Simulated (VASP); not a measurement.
All values below come from PBE GGA with D3 dispersion (Becke-Johnson damping), VASP's PBE PAW potentials (set 64) (plane waves; VASP 6.6.1).

VASP ran on this input.

File POSCAR:
```
Rb atom
1
   12.0000000000     0.0000000000     0.0000000000
    0.0000000000    12.5000000000     0.0000000000
    0.0000000000     0.0000000000    13.0000000000
Rb
1
Direct
  0.0000000000   0.0000000000   0.0000000000
```

### INCAR
```
# general
SYSTEM   =  Rb atom
PREC     =  Normal
ENCUT    =  520
LREAL    =  .FALSE.
LASPH    =  .TRUE.
ISYM     =  0

# electronic loop
EDIFF    =  1E-6
NELM     =  200
ALGO     =  All
LMAXMIX  =  4

# smearing
ISMEAR   =  0
SIGMA    =  0.01

# functional
GGA      =  PE
IVDW     =  12

# spin
ISPIN    =  2
MAGMOM   =  1
NUPDOWN  =  1

# output
LWAVE    =  .FALSE.
LCHARG   =  .FALSE.
LORBIT   =  10
```

**KPOINTS**
```
kpoints
0
G
 1 1 1
0 0 0
```

POTCAR, in this order: Rb_sv (PBE.64 set). Program: vasp_gam. Read from the step before: WAVECAR.

What VASP printed:

OSZICAR:
```
       N       E                     dE             d eps       ncg     rms           ort
SDA:   1    -0.176458739181E+00   -0.17646E+00    0.00000E+00     9   0.105E-07   0.000E+00
SDA:   2    -0.176458742588E+00   -0.34069E-08   -0.43594E-08     9   0.567E-08  -0.413E-08
   1 F= -.18164433E+00 E0= -.18164433E+00  d E =-.293368E-16  mag=     1.0000
```

File OUTCAR:
```
------------------------ aborting loop because EDIFF is reached ----------------------------------------
 Edisp (eV)   -0.00519
  FORCE on cell =-STRESS in cart. coord.  units (eV):
  Direction    XX          YY          ZZ          XY          YZ          ZX
  --------------------------------------------------------------------------------------
  Total      -0.08454    -0.06291    -0.04725     0.00000     0.00000    -0.00000
  in kB      -0.06946    -0.05169    -0.03882     0.00000     0.00000    -0.00000
  external pressure =       -0.05 kB  Pullay stress =        0.00 kB
  volume of cell :     1950.00
      direct lattice vectors                 reciprocal lattice vectors
    12.000000000  0.000000000  0.000000000     0.083333333  0.000000000  0.000000000
     0.000000000 12.500000000  0.000000000     0.000000000  0.080000000  0.000000000
     0.000000000  0.000000000 13.000000000     0.000000000  0.000000000  0.076923077
 POSITION                                       TOTAL-FORCE (eV/Angst)
 -----------------------------------------------------------------------------------
      0.00000      0.00000      0.00000        -0.000000     -0.000000     -0.000000
 -----------------------------------------------------------------------------------
    total drift:                               -0.000000     -0.000000     -0.000000
  FREE ENERGIE OF THE ION-ELECTRON SYSTEM (eV)
  ---------------------------------------------------
  free  energy   TOTEN  =        -0.1816443273 eV

  energy  without entropy=       -0.1816443273  energy(sigma->0) =       -0.18164433

 total charge

# of ion       s       p       d       tot
------------------------------------------
    1        1.973   5.309   0.000   7.282

 magnetization (x)

# of ion       s       p       d       tot
------------------------------------------
    1        0.044  -0.004   0.000   0.040
```
(Selected blocks of OUTCAR.)

**OUTCAR**
```
 val. band max:       -2.3212234374   @ k =   0.0000   0.0000   0.0000

 cond. band min:      -1.4548720178   @ k =   0.0000   0.0000   0.0000


 Fermi energy:        -2.2584364237

 spin component 1

 k-point     1 :       0.0000    0.0000    0.0000
  band No.  band energies     occupation
      1     -31.7568      1.00000
      2     -15.8461      1.00000
      3     -15.8457      1.00000
      4     -15.8451      1.00000
      5      -2.3212      1.00000
      6      -0.7096      0.00000
      7      -0.6869      0.00000
      8      -0.6588      0.00000
      9      -0.3069      0.00000

 Fermi energy:       -15.7009516335

 spin component 2

 k-point     1 :       0.0000    0.0000    0.0000
  band No.  band energies     occupation
      1     -31.7068      1.00000
      2     -15.7593      1.00000
      3     -15.7588      1.00000
      4     -15.7582      1.00000
      5      -1.4549      0.00000
      6       0.4086      0.00000
      7       0.4071      0.00000
      8       0.4363      0.00000
      9       0.4694      0.00000
```

The atom is in its ground configuration, with one unpaired 5s electron above filled 4s and 4p shells.

The cell is a free atom in a box.
